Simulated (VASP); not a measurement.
Computed with PBE GGA, VASP's PBE PAW potentials (set 64) (plane waves; VASP).

Input for VASP

**POSCAR**
```
Te2Mo
1
    3.6348240000     0.0000000000     0.0000000000
   -1.8174120000     3.1478490000     0.0000000000
    0.0000000000     0.0000000000    14.9319470000
Te Mo
4 2
Direct
  0.3333330000   0.6666670000   0.6278200000
  0.6666670000   0.3333330000   0.3721800000
  0.6666670000   0.3333330000   0.1278200000
  0.3333330000   0.6666670000   0.8721800000
  0.3333330000   0.6666670000   0.2500000000
  0.6666670000   0.3333330000   0.7500000000
```

KPOINTS:
```
Automatic mesh
0
Gamma
6 6 6
0.5 0.5 0.5
```

**INCAR**
```
SYSTEM = Te2Mo
PREC = Accurate
ENCUT = 180
EDIFF = 1E-6
NELM = 100
ALGO = Normal
LREAL = .FALSE.
LASPH = .TRUE.
ISMEAR = 0
SIGMA = 0.01
GGA = PE
LMAXMIX = 4
LWAVE = .FALSE.
LCHARG = .FALSE.
ISIF = 2
```

POTCAR, in this order: Te Mo_sv (PBE.64 set). Program: vasp_std.

This cut-off is far too low for the stress: most of the computed pressure is Pulay error, not a property of the crystal, and it would pull relaxed volumes low. The total energy is far from converged too, and the forces can't be trusted at this cut-off.

**Question.** Predict the energy per atom (σ→0), pressure, largest force.

**Answer.** 
* **energy per atom (σ→0)**: -558.5 kJ/mol of atoms
* **pressure**: -36.15 GPa
* **largest force**: 0.02278 Ry/bohr

OSZICAR:
```
...
DAV:   9    -0.347424447917E+02    0.25253E-01   -0.71253E-01  2992   0.358E+00    0.132E+00
DAV:  10    -0.347327985616E+02    0.96462E-02   -0.72680E-02  2942   0.111E+00    0.420E-01
DAV:  11    -0.347335559668E+02   -0.75741E-03   -0.31086E-03  2691   0.249E-01    0.104E-01
DAV:  12    -0.347334504115E+02    0.10556E-03   -0.29926E-04  2852   0.716E-02    0.459E-02
DAV:  13    -0.347334828654E+02   -0.32454E-04   -0.50225E-05  2372   0.293E-02    0.225E-02
DAV:  14    -0.347334853628E+02   -0.24974E-05   -0.77779E-06  2378   0.124E-02    0.185E-02
DAV:  15    -0.347334857023E+02   -0.33949E-06   -0.13847E-06  1993   0.532E-03
   1 F= -.34733486E+02 E0= -.34733486E+02  d E =-.100821-137
```

The structure is the layered hexagonal (P6_3/mmc) phase from a computed database's Te2Mo entry, with its cell scaled away from the database's own; how it stands against other phases isn't given here. The cell was not relaxed at this level. The run is one of a series of settings (ENCUT = 180, KPOINTS 6×6×6 Γ-centred mesh shifted by (0.5, 0.5, 0.5) against the base run), some of them coarse on purpose.
